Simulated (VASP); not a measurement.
A convergence study with VASP on SrTe (rock salt): one setting is varied, all else stays as given below, so the limit is that of these other settings. The cell's lengths are 1 % over those of the tabulated start and one atom is moved, so it is off equilibrium.

```yaml
crystal:
  lattice:
    - [0.00000, 3.36330, 3.36330]
    - [3.36330, 0.00000, 3.36330]
    - [3.36330, 3.36330, 0.00000]
  atoms:
    - { symbol: Sr, position: [0.00000, 0.00000, 0.00000] }
    - { symbol: Te, position: [0.49099, 0.50901, 0.50901] }
```

Computed with PBE GGA, VASP's PBE PAW potentials (set 64) (plane waves; VASP 6.6.1). The tightest run used: 1000 eV cut-off, 8×8×8 Γ-centred mesh, Gaussian smearing of 0.050 eV, potentials Sr_sv Te.

The reference is ENCUT = 1000, which took about 6 core-minutes. The timings are rough (shared machines, no repeats); factors under 2 mean little.

Q: Of the settings ENCUT = 150; ENCUT = 200; ENCUT = 250; ENCUT = 300; ENCUT = 350; ENCUT = 400; ENCUT = 450; ENCUT = 500; ENCUT = 550; ENCUT = 600; ENCUT = 650; ENCUT = 700; ENCUT = 750; ENCUT = 800; ENCUT = 850; ENCUT = 1000, which is the lowest that keeps the difference from the reference in E (eV/atom) within 0.002 from there on, and what does it cost?

A: ENCUT = 250; its cost over the reference is about 1/7.
```
setting       difference in E (eV/atom)  cost over the reference
------------  -------------------------  -----------------------
ENCUT = 150                      0.1191               about 1/20
ENCUT = 200                      0.0037               about 1/20
ENCUT = 250                      0.0007                about 1/7
ENCUT = 300                      0.0001                about 1/6
ENCUT = 350                      0.0010                about 1/5
ENCUT = 400                      0.0009                about 1/6
ENCUT = 450                      0.0004                about 1/3
ENCUT = 500                      0.0001                about 1/3
ENCUT = 550                      0.0000                about 1/3
ENCUT = 600                      0.0000                about 1/2
ENCUT = 650                      0.0000                about 1/3
ENCUT = 700                      0.0000                about 1/2
ENCUT = 750                      0.0000     within a factor of 2
ENCUT = 800                      0.0000     within a factor of 2
ENCUT = 850                      0.0000     within a factor of 2
ENCUT = 1000                     0.0000                reference
```

Left out are rungs that failed or repeat a setting and relaxations that didn't move; long series are thinned to 24 rows.

The compound is SrTe in the rock salt structure. The cell was not relaxed at this level, it is distorted from the ideal structure.
